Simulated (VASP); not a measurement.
The system is Tl2Ga.

```
Tl Ga
1.0
     2.27130    1.31133    3.17519
    -2.27130    1.31133    3.17519
     0.00000   -2.62267    3.17519
Tl Ga
2 1
Direct
  0.35437 0.35437 0.35437
  0.64563 0.64563 0.64563
  0.50000 0.50000 0.50000
```

The cell was built by a generator and needn't be a form met in nature.

* Program: VASP 6.6.1
* Task: relaxation of the atoms
* Functional: LDA
* Potentials or basis: VASP PAW LDA potentials, release 64 (Tl_d, Ga_d)
* Cutoff: 520 eV
* k mesh: 7 × 7 × 7
* Occupations: methfessel-paxton, width 0.1 eV
* Spin: no spin polarisation

At the start: pressure 303.2 GPa; volume 18.91 Å³/atom.

**Question.** Where does the relaxation end?

**Answer.** Over 27 steps the energy falls by 21398.1 meV/atom; space group R-3m (No. 166, to 0.05 Å).

The path:
```tsv
step	energy change (eV)	largest force (eV/Å)	pressure (GPa)
1	0.0000	101.9992	303.23
2	-62.6710	0.0462	41.06
3	-62.6713	0.0572	41.05
4	-62.7151	0.2882	40.89
5	-55.5132	33.0988	88.94
6	-64.1860	0.3093	31.55
7	-64.1944	0.0351	31.55
8	-64.1894	0.2473	31.66
9	-64.1894	0.2465	31.66
10	-64.1894	0.2451	31.66
11	-64.1894	0.2455	31.66
12	-64.1894	0.2458	31.66
13	-64.1894	0.2459	31.66
14	-64.1894	0.2459	31.66
15	-64.1894	0.2458	31.66
16	-64.1894	0.2455	31.66
17	-64.1894	0.2448	31.66
18	-64.1894	0.2453	31.66
19	-64.1895	0.2446	31.66
20	-64.1895	0.2430	31.66
21	-64.1896	0.2416	31.65
22	-64.1897	0.2383	31.66
23	-64.1900	0.2304	31.65
24	-64.1905	0.2166	31.65
25	-64.1915	0.1879	31.62
26	-64.1930	0.1310	31.59
27	-64.1944	0.0193	31.56
```

Final structure:
```
Tl Ga
1.0
     2.27130    1.31133    3.17519
    -2.27130    1.31133    3.17519
     0.00000   -2.62267    3.17519
Tl Ga
2 1
Cartesian
  0.0000 0.0000 2.1992
  0.0000 0.0000 7.3264
  0.0000 0.0000 4.7628
```

Caveat: the pressure on the cell as given is tens of GPa.

The LDA relaxation behind this (3 atoms in its input) took 3.7 min on one MPI rank of Intel Xeon Platinum 8488C (Sapphire Rapids). Command: `mpirun -np 1 vasp_std > vasp.out`. The host was shared, so the time is rough.
